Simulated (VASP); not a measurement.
Computed with LDA (Ceperley-Alder, Perdew-Zunger), VASP's LDA PAW potentials (set 64) (plane waves; VASP).

A VASP calculation is set up with these files.

**KPOINTS**
```
Automatic
0
Gamma
8 8 8
```

**INCAR**
```
! general
SYSTEM  = Mg2Sn
PREC    = Accurate
ENCUT   = 500   ! plane-wave cut-off (eV)
LREAL   = F
LASPH   = T   ! aspherical one-centre terms

! electronic loop
EDIFF   = 1E-6
NELM    = 100
ALGO    = Normal   ! blocked Davidson
LMAXMIX = 4

! smearing
ISMEAR  = 1
SIGMA   = 0.1   ! width (eV)

! ions
IBRION  = 2   ! conjugate gradients
NSW     = 40   ! most ionic steps
ISIF    = 3
EDIFFG  = -0.02   ! ionic stop
PSTRESS = 100   ! kbar

! output
LWAVE   = F
LCHARG  = F
```

**POSCAR**
```
Mg2Sn
1.0
  0.0000000000   3.2289673407   3.2289673407
  3.2289673407   0.0000000000   3.2289673407
  3.2289673407   3.2289673407   0.0000000000
Mg Sn
2 1
direct
  0.2500000000   0.2500000000   0.2500000000
  0.7500000000   0.7500000000   0.7500000000
  0.0000000000   0.0000000000   0.0000000000
```

POTCAR, in this order: Mg Sn_d (LDA.64 set). Program: vasp_std.

Output

File OUTCAR:
```
 ion  position               nearest neighbor table
   1  0.250  0.250  0.250-   3 2.80   3 2.80   3 2.80   3 2.80   2 3.23   2 3.23   2 3.23   2 3.23
                             2 3.23   2 3.23
   2  0.750  0.750  0.750-   3 2.80   3 2.80   3 2.80   3 2.80   1 3.23   1 3.23   1 3.23   1 3.23
                             1 3.23   1 3.23
   3  0.000  0.000  0.000-   2 2.80   2 2.80   2 2.80   1 2.80   2 2.80   1 2.80   1 2.80   1 2.80
  LATTYP: Found a face centered cubic cell.
 ALAT       =     6.4579346814
 Subroutine PRICEL returns:
 Original cell was already a primitive cell.
 Subroutine GETGRP returns: Found 48 space group operations
The static configuration has the point symmetry O_h .
The dynamic configuration has the point symmetry O_h .
 Subroutine INISYM returns: Found 48 space group operations
 Subroutine IBZKPT returns following result:
 Found     29 irreducible k-points:

 Following reciprocal coordinates:
            Coordinates               Weight
  0.000000  0.000000  0.000000      1.000000
  0.125000  0.000000  0.000000      8.000000
  0.250000  0.000000  0.000000      8.000000
  0.375000  0.000000  0.000000      8.000000
  0.500000  0.000000  0.000000      4.000000
  0.125000  0.125000  0.000000      6.000000
  0.250000  0.125000  0.000000     24.000000
  0.375000  0.125000  0.000000     24.000000
  0.500000  0.125000  0.000000     24.000000
 -0.375000  0.125000  0.000000     24.000000
 -0.250000  0.125000  0.000000     24.000000
 -0.125000  0.125000  0.000000     12.000000
  0.250000  0.250000  0.000000      6.000000
  0.375000  0.250000  0.000000     24.000000
  0.500000  0.250000  0.000000     24.000000
 -0.375000  0.250000  0.000000     24.000000
 -0.250000  0.250000  0.000000     12.000000
  0.375000  0.375000  0.000000      6.000000
  0.500000  0.375000  0.000000     24.000000
 -0.375000  0.375000  0.000000     12.000000
  0.500000  0.500000  0.000000      3.000000
  0.375000  0.250000  0.125000     24.000000
  0.500000  0.250000  0.125000     48.000000
 -0.375000  0.250000  0.125000     24.000000
  0.500000  0.375000  0.125000     24.000000
 -0.375000  0.375000  0.125000     48.000000
 -0.250000  0.375000  0.125000     24.000000
 -0.375000  0.500000  0.125000     12.000000
 -0.250000  0.500000  0.250000      6.000000
   k-points           NKPTS =     29   k-points in BZ     NKDIM =     29   number of bands    NBANDS=     13
   number of dos      NEDOS =    301   number of ions     NIONS =      3
   total plane-waves  NPLWV =  46656
   dimension x,y,z NGX =    36 NGY =   36 NGZ =   36
   dimension x,y,z NGXF=    72 NGYF=   72 NGZF=   72
   ions per type =               2   1
   PREC   = accura    normal or accurate (medium, high low for compatibility)
   ISTART =      0    job   : 0-new  1-cont  2-samecut
   ICHARG =      2    charge: 1-file 2-atom 10-const
   ISPIN  =      1    spin polarized calculation?
   LNONCOLLINEAR =      F non collinear calculations
   LSORBIT =      F    spin-orbit coupling
   INIWAV =      1    electr: 0-lowe 1-rand  2-diag
   ENCUT  =  500.0 eV  36.75 Ry    6.06 a.u.   8.33  8.33  8.33*2*pi/ulx,y,z
   NELM   =    100;   NELMIN=  2; NELMDL= -5     # of ELM steps
   EDIFF  = 0.1E-05   stopping-criterion for ELM
   LREAL  =      F    real-space projection
   NLSPLINE    = F    spline interpolate recip. space projectors
   LMAXMIX     =    4 max onsite mixed and CHGCAR
   VOSKOWN=      0    Vosko Wilk Nusair interpolation
   EDIFFG = -.2E-01   stopping-criterion for IOM
   NSW    =     40    number of steps for IOM
   NBLOCK =      1;   KBLOCK =     40    inner block; outer block
   IBRION =      2    ionic relax: 0-MD 1-quasi-New 2-CG
   NFREE  =      1    steps in history (QN), initial steepest desc. (CG)
   ISIF   =      3    stress and relaxation
   ISYM   =      2    0-nonsym 1-usesym 2-fastsym
...
```

### OSZICAR
```
       N       E                     dE             d eps       ncg     rms          rms(c)
DAV:   1     0.913144016764E+02    0.91314E+02   -0.87253E+03   759   0.150E+03
DAV:   2    -0.164223523290E+01   -0.92957E+02   -0.90624E+02   784   0.332E+02
DAV:   3    -0.902823671308E+01   -0.73860E+01   -0.73376E+01   959   0.876E+01
DAV:   4    -0.921395170206E+01   -0.18571E+00   -0.18568E+00   878   0.152E+01
DAV:   5    -0.922072217914E+01   -0.67705E-02   -0.67704E-02  1075   0.275E+00    0.373E+00
DAV:   6    -0.893293379291E+01    0.28779E+00   -0.27984E-01   909   0.229E+00    0.206E+00
DAV:   7    -0.884326837537E+01    0.89665E-01   -0.24208E-01   869   0.337E+00    0.430E-01
DAV:   8    -0.884231701595E+01    0.95136E-03   -0.13587E-02   919   0.150E+00    0.164E-01
DAV:   9    -0.884220499068E+01    0.11203E-03   -0.87751E-04   934   0.426E-01    0.310E-02
DAV:  10    -0.884218131374E+01    0.23677E-04   -0.11218E-04   897   0.643E-02    0.933E-03
DAV:  11    -0.884218195287E+01   -0.63914E-06   -0.70075E-06   917   0.290E-02
   1 F= -.46396563E+01 E0= -.46397023E+01  d E =-.463966E+01
       N       E                     dE             d eps       ncg     rms          rms(c)
DAV:   1    -0.103167491552E+02   -0.14746E+01   -0.32247E+01   939   0.892E+01    0.731E+00
DAV:   2    -0.875873510727E+01    0.15580E+01   -0.33529E+00   894   0.347E+01    0.287E+00
DAV:   3    -0.850904288072E+01    0.24969E+00   -0.50131E-01   939   0.122E+01    0.717E-01
DAV:   4    -0.848543120485E+01    0.23612E-01   -0.27566E-02   988   0.133E+00    0.143E-01
DAV:   5    -0.848397914480E+01    0.14521E-02   -0.69868E-04   839   0.353E-01    0.733E-02
DAV:   6    -0.848322666143E+01    0.75248E-03   -0.42556E-04  1141   0.201E-01    0.219E-02
DAV:   7    -0.848322250372E+01    0.41577E-05   -0.14536E-05   969   0.598E-02    0.449E-03
DAV:   8    -0.848322243012E+01    0.73609E-07   -0.48292E-07   467   0.113E-02
   2 F= -.46848560E+01 E0= -.46849760E+01  d E =-.451997E-01
       N       E                     dE             d eps       ncg     rms          rms(c)
DAV:   1    -0.887329146053E+01   -0.39007E+00   -0.46835E+00   934   0.402E+01    0.245E+00
DAV:   2    -0.868773429778E+01    0.18556E+00   -0.34612E-01   894   0.104E+01    0.107E+00
DAV:   3    -0.865064823004E+01    0.37086E-01   -0.98550E-02   952   0.526E+00    0.216E-01
DAV:   4    -0.864811484186E+01    0.25334E-02   -0.45248E-03   884   0.747E-01    0.676E-02
DAV:   5    -0.864778124804E+01    0.33359E-03   -0.27210E-04  1112   0.185E-01    0.260E-02
DAV:   6    -0.864769308051E+01    0.88168E-04   -0.10942E-04   889   0.180E-01    0.844E-03
DAV:   7    -0.864768928231E+01    0.37982E-05   -0.36717E-06   852   0.225E-02    0.446E-03
DAV:   8    -0.864768922608E+01    0.56229E-07   -0.17415E-07   417   0.601E-03
   3 F= -.47083293E+01 E0= -.47084423E+01  d E =-.686730E-01
```

OUTCAR:
```
------------------------ aborting loop because EDIFF is reached ----------------------------------------
  FORCE on cell =-STRESS in cart. coord.  units (eV):
  Direction    XX          YY          ZZ          XY          YZ          ZX
  --------------------------------------------------------------------------------------
  Total        3.9513610      3.9513610      3.9513610      0.0000000      0.0000000     -0.0000000
  in kB      100.3046447    100.3046447    100.3046447      0.0000000      0.0000000     -0.0000000
  external PRESSURE =       0.3046447 kB  Pullay stress =     100.0000000 kB
  volume of cell :       63.12
      direct lattice vectors                 reciprocal lattice vectors
     0.000000000  3.160109142  3.160109142    -0.158222383  0.158222383  0.158222383
     3.160109142 -0.000000000  3.160109142     0.158222383 -0.158222383  0.158222383
     3.160109142  3.160109142 -0.000000000     0.158222383  0.158222383 -0.158222383
  FREE ENERGIE OF THE ION-ELECTRON SYSTEM (eV)
  ---------------------------------------------------
  free  energy   TOTEN  =        -8.6476892261 eV

  energy  without entropy=       -8.6480281579  energy(sigma->0) =       -8.64780220
  enthalpy is  TOTEN    =        -4.7083293235 eV   P V=        3.9393599026

 reached required accuracy - stopping structural energy minimisation
```
(Selected blocks of OUTCAR.)

### CONTCAR
```
Mg2Sn
   1.00000000000000
     0.0000000000000000    3.1601091418476375    3.1601091418476375
     3.1601091418476375   -0.0000000000000000    3.1601091418476375
     3.1601091418476375    3.1601091418476375   -0.0000000000000000
  Mg              Sn
     2     1
Direct
     0.2500000000000000    0.2500000000000000    0.2500000000000000
     0.7500000000000000    0.7500000000000000    0.7500000000000000
     0.0000000000000000    0.0000000000000000    0.0000000000000000
```

Energy and stress use the plane-wave basis of the starting cell.

The compound is Mg2Sn in the antifluorite structure. This run relaxes it under an external pressure of 10 GPa. Symmetry was kept, so distortions that lower it aren't found.
